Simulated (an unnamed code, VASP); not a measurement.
# InGa5Sb5As in two plane-wave programs, part 2 of 2

Aim: how closely do two programs agree when they are given the same cell, functional and k mesh? The cell is taken from a series of runs on this material, whose earlier steps may have relaxed, scaled, displaced or heated it; both programs get it as it stands.

VASP 6.6.1 and the unnamed code.

So far: The starting structure; the unnamed code: single point, HSE06.

## 3. VASP: single point, HSE06

Level of this step: HSE06; plane waves and PAW (In_d, As, Ga_d, Sb) (VASP).

The same cell, functional, mesh and smearing now go to VASP, with its own data sets.

Lines of VASP's logs that name or quote its potential files are left out.

The run reads the wave functions of an earlier VASP run, which isn't shown here.

File INCAR:

```
SYSTEM = InGa5Sb5As
PREC = Accurate
ENCUT = 400
EDIFF = 1E-06
NELM = 100
ISMEAR = -1
SIGMA = 0.03
LREAL = .FALSE.
ALGO = Normal
LHFCALC = .TRUE.
AEXX = 0.25
GGA = PE
HFSCREEN = 0.208
LASPH = .TRUE.
NBANDS = 66
PRECFOCK = Fast
LORBIT = 11
LWAVE = .FALSE.
LCHARG = .FALSE.
KPAR = 4
NCORE = 4
ISIF = 2
```

File POSCAR:

```
InGa5Sb5As
1.0
    4.2858156801      0.0000000000      0.0000000000
    0.0000000000      4.2724314527      0.0000000000
    0.0000000000      0.0000000000     18.1064475201
In As Ga Sb
1 1 5 5
Direct
    0.0000000000      0.0000000000      0.0499831290
    0.5000000000      0.0000000000      0.1331780145
    0.5000000000      0.5000000000      0.2050104487
    0.0000000000      0.0000000000      0.3713285378
    0.5000000000      0.5000000000      0.5380921635
    0.0000000000      0.0000000000      0.7048788510
    0.5000000000      0.5000000000      0.8717736298
    0.0000000000      0.5000000000      0.2879378267
    0.5000000000      0.0000000000      0.4545055793
    0.0000000000      0.5000000000      0.6211948276
    0.5000000000      0.0000000000      0.7879364461
    0.0000000000      0.5000000000      0.9541216522
```

File KPOINTS:

```
Automatic mesh
0
Gamma
4 4 2
0 0 0
```

The projector-augmented-wave data sets are In_d, As, Ga_d and Sb (PBE family, release 64).

The run is started by

```console
$ mpirun -np 16 vasp_std
```

Numbers of over 12 decimals in the logs are rounded to 6 here.

What it wrote:

```text
[banner, memory and clock lines left out]
running   16 mpi-ranks, on    1 nodes
 distrk:  each k-point on    4 cores,    4 groups
 distr:  one band on    4 cores,    1 groups

 POSCAR found type information on POSCAR InAsGaSb
 POSCAR found :  4 types and      12 ions
 LDA part: xc-table for (Slater+PW92), standard interpolation
 found WAVECAR, reading the header
 POSCAR, INCAR and KPOINTS ok, starting setup
 FFT: planning ... GRIDC
 FFT: planning ... GRID_SOFT
 FFT: planning ... GRID
 reading WAVECAR
 the WAVECAR file was read successfully
 initial charge from wavefunction
 entering main loop
       N       E                     dE             d eps       ncg     rms          rms(c)
DAV:   1    -0.534226933340E+02   -0.53423E+02   -0.12594E+01  3596   0.211E+01    0.419E+01
DAV:   2    -0.534801231736E+02   -0.57430E-01   -0.55500E-01  2800   0.491E+00    0.269E+01
DAV:   3    -0.534716877933E+02    0.84354E-02   -0.71286E-02  3528   0.168E+00    0.172E+01
DAV:   4    -0.534678907064E+02    0.37971E-02   -0.66690E-03  3036   0.480E-01    0.104E+01
DAV:   5    -0.534665649996E+02    0.13257E-02   -0.13023E-03  3202   0.181E-01    0.628E+00
DAV:   6    -0.534661961754E+02    0.36882E-03   -0.34759E-04  2780   0.948E-02    0.375E+00
DAV:   7    -0.534660882108E+02    0.10796E-03   -0.81451E-05  2968   0.548E-02    0.224E+00
DAV:   8    -0.534660615251E+02    0.26686E-04   -0.25695E-05  2974   0.279E-02    0.133E+00
DAV:   9    -0.534660603213E+02    0.12038E-05   -0.89387E-06  2930   0.174E-02    0.788E-01
DAV:  10    -0.534660650605E+02   -0.47392E-05   -0.30307E-06  2364   0.900E-03    0.465E-01
DAV:  11    -0.534660700038E+02   -0.49433E-05   -0.10297E-06  1756   0.613E-03    0.275E-01
DAV:  12    -0.534660737338E+02   -0.37300E-05   -0.65961E-07  1698   0.487E-03    0.163E-01
DAV:  13    -0.534660762198E+02   -0.24860E-05   -0.38458E-07  1556   0.427E-03    0.959E-02
DAV:  14    -0.534660778046E+02   -0.15849E-05   -0.27867E-07  1528   0.328E-03    0.562E-02
DAV:  15    -0.534660787652E+02   -0.96053E-06   -0.15300E-07  1528   0.265E-03
   1 F= -.53466079E+02 E0= -.53466079E+02  d E =-.237072E-06
```

Parts of OUTCAR (step 3):

```text
ion  position               nearest neighbor table
   1  0.000  0.000  0.050-   2 2.62   2 2.62  12 2.75  12 2.75
   2  0.500  0.000  0.133-   3 2.50   3 2.50   1 2.62   1 2.62
   3  0.500  0.500  0.205-   2 2.50   2 2.50   8 2.62   8 2.62
   4  0.000  0.000  0.371-   8 2.62   8 2.62   9 2.62   9 2.62
   5  0.500  0.500  0.538-   9 2.62   9 2.62  10 2.62  10 2.62
   6  0.000  0.000  0.705-  11 2.62  11 2.62  10 2.62  10 2.62
   7  0.500  0.500  0.872-  12 2.61  12 2.61  11 2.62  11 2.62
   8  0.000  0.500  0.288-   4 2.62   4 2.62   3 2.62   3 2.62
   9  0.500  0.000  0.455-   5 2.62   5 2.62   4 2.62   4 2.62
  10  0.000  0.500  0.621-   5 2.62   5 2.62   6 2.62   6 2.62
  11  0.500  0.000  0.788-   6 2.62   6 2.62   7 2.62   7 2.62
  12  0.000  0.500  0.954-   7 2.61   7 2.61   1 2.75   1 2.75

  LATTYP: Found a simple orthorhombic cell.
 ALAT       =     4.2724314527
 B/A-ratio  =     1.0031326956
 C/A-ratio  =     4.2379726206

 Subroutine GETGRP returns: Found  4 space group operations
 (whereof  4 operations were pure point group operations)

The static configuration has the point symmetry C_2v.

 Found     18 irreducible k-points:

   k-points           NKPTS =     18   k-points in BZ     NKDIM =     32   number of bands    NBANDS=     66

   dimension x,y,z NGX =    28 NGY =   28 NGZ =  120
   dimension x,y,z NGXF=    56 NGYF=   56 NGZF=  240

   ENCUT  =  400.0 eV  29.40 Ry    5.42 a.u.   6.99  6.97 29.53*2*pi/ulx,y,z

   NELECT =     108.0000    total number of electrons

 k-points in reciprocal lattice and weights: Automatic mesh
   0.00000000  0.00000000  0.00000000       0.031
   0.25000000  0.00000000  0.00000000       0.062
   0.50000000  0.00000000  0.00000000       0.031
   0.00000000  0.25000000  0.00000000       0.062
   0.25000000  0.25000000  0.00000000       0.125
   0.50000000  0.25000000  0.00000000       0.062
   0.00000000  0.50000000  0.00000000       0.031
   0.25000000  0.50000000  0.00000000       0.062
   0.50000000  0.50000000  0.00000000       0.031
[...]
0.25000000  0.50000000  0.50000000       0.062
   0.50000000  0.50000000  0.50000000       0.031

  exchange ACFDT corr.  =         0.00000000  see jH, gK, PRB 81, 115126

 average (electrostatic) potential at core
       1 -90.1151       2 -45.7964       3 -58.6222       4 -58.5036       5 -58.4931
       6 -58.4807       7 -58.4911       8 -83.4638       9 -83.4901      10 -83.4770
      11 -83.4596      12 -83.3314

 E-fermi :   5.2001

 k-point     1 :       0.0000    0.0000    0.0000
  band No.  band energies     occupation
    ...
     50       3.7057      2.00000
     51       3.8857      2.00000
     52       4.7053      2.00000
     53       4.7086      2.00000
     54       4.8308      1.99999
     55       5.5731      0.00001
     56       6.2427      0.00000
     57       6.2922      0.00000
     58       6.4907      0.00000
     59       6.5594      0.00000
    ...

 k-point     2 :       0.2500    0.0000    0.0000
  band No.  band energies     occupation
    ...
     50       3.5546      2.00000
     51       3.8057      2.00000
     52       3.8663      2.00000
     53       3.9642      2.00000
     54       4.5537      2.00000
     55       6.0632      0.00000
     56       6.6326      0.00000
     57       6.8231      0.00000
     58       7.0099      0.00000
     59       7.2059      0.00000
    ...

 k-point     3 :       0.5000    0.0000    0.0000
  band No.  band energies     occupation
    ...
     50       3.4165      2.00000
     51       3.4293      2.00000
     52       3.4646      2.00000
     53       3.4825      2.00000
     54       4.1302      2.00000
     55       5.9899      0.00000
     56       6.5298      0.00000
     57       6.6125      0.00000
     58       6.9225      0.00000
     59       7.3974      0.00000
    ...

  Total        4.6860936      4.7159529      3.2876145      0.0000000      0.0000000      0.0000000
  in kB       22.6453846     22.7896787     15.8872829      0.0000000      0.0000000      0.0000000
  external PRESSURE =      20.4407821 kB  Pullay stress =       0.0000000 kB

  energy-cutoff  :      400.00
  volume of cell :      331.54
      direct lattice vectors                 reciprocal lattice vectors
     4.285815680  0.000000000  0.000000000     0.233327813  0.000000000  0.000000000
     0.000000000  4.272431453  0.000000000     0.000000000  0.234058758  0.000000000
     0.000000000  0.000000000 18.106447520     0.000000000  0.000000000  0.055228945

 POSITION                                       TOTAL-FORCE (eV/Angst)
 -----------------------------------------------------------------------------------
      0.00000      0.00000      0.90502         0.000000      0.000000     -0.075636
      2.14291      0.00000      2.41138         0.000000      0.000000      0.021896
      2.14291      2.13622      3.71201         0.000000      0.000000      0.028578
      0.00000      0.00000      6.72344         0.000000      0.000000     -0.001492
      2.14291      2.13622      9.74294         0.000000      0.000000     -0.009031
      0.00000      0.00000     12.76285         0.000000      0.000000     -0.016158
      2.14291      2.13622     15.78472         0.000000      0.000000     -0.024633
      0.00000      2.13622      5.21353         0.000000      0.000000      0.014828
      2.14291      0.00000      8.22948         0.000000      0.000000      0.007867
      0.00000      2.13622     11.24763         0.000000      0.000000      0.012051
      2.14291      0.00000     14.26673         0.000000      0.000000      0.020911
      0.00000      2.13622     17.27575         0.000000      0.000000      0.020819
 -----------------------------------------------------------------------------------
    total drift:                               -0.000002     -0.000003     -0.004070

  FREE ENERGIE OF THE ION-ELECTRON SYSTEM (eV)
  ---------------------------------------------------
  free  energy   TOTEN  =       -53.4660787652 eV

  energy  without entropy=      -53.4660785281  energy(sigma->0) =      -53.46607865

 total charge
# of ion       s       p       d       tot
------------------------------------------
    1        0.871   0.782   9.893  11.546
    2        1.225   1.603   0.026   2.855
    3        0.850   0.760   9.993  11.603
    4        0.858   0.801   9.982  11.642
    5        0.859   0.801   9.982  11.641
    6        0.858   0.800   9.982  11.641
    7        0.857   0.796   9.984  11.637
    8        1.134   1.594   0.031   2.759
    9        1.133   1.586   0.032   2.751
   10        1.133   1.587   0.032   2.751
   11        1.133   1.586   0.032   2.751
   12        1.134   1.606   0.027   2.767
--------------------------------------------------
tot         12.045  14.304  59.995  86.344

[... 3 further parts left out ...]
```

The run ends at a pressure of 2.04 GPa, with forces up to 0.076 eV/Å.

## 4. Differences

Known differences besides the potentials themselves: exact exchange at q = 0 is treated differently, which shows on coarse meshes; VASP keeps PBE cores, the unnamed code makes them for the functional; the data sets hold 168 valence electrons in the unnamed code (on its PAW soft_1 files) and 108 in VASP; the cutoff is 420 eV in the unnamed code and 400 eV in VASP; VASP takes a coarser grid for exact exchange (PRECFOCK = Fast). Total energies have different zeros and are not compared.

The two programs side by side:

| quantity | unnamed code | VASP | difference |
| --- | --- | --- | --- |
| gap on the k mesh (eV) | 0.723 | 0.742 | -0.020 |

A gap on the mesh is an upper bound, since the band edges may lie between its points.

## 5. Outcome

* difference in gap on the k mesh (single point, HSE06): -0.020 eV

What this shows: The difference in gap on the k mesh is -0.020 eV (single point, HSE06), within the 0.08 eV picked in this series as the mark of a large difference. The data sets hold unlike numbers of valence electrons (168 in the unnamed code and 108 in VASP), so part of the differences may come from the potentials. Such differences can come from data sets, numerical settings and the points named under the comparisons, not from the functional's error against experiment.

[Lines on the potential files, build, host, timing and source positions are cut from VASP's logs without a mark.]

[Logs are printed without paths, hosts, clocks, repeated set-up lines and the standing remarks that a program may print on its own settings, such as how far it seeks lower states.]

[Hosts, paths, dates, database ids (printed as entryN), source tags and the programs' standing remarks are cut or masked in the printed files.]

[VASP runs that did not converge can be left out without a line of their own.]
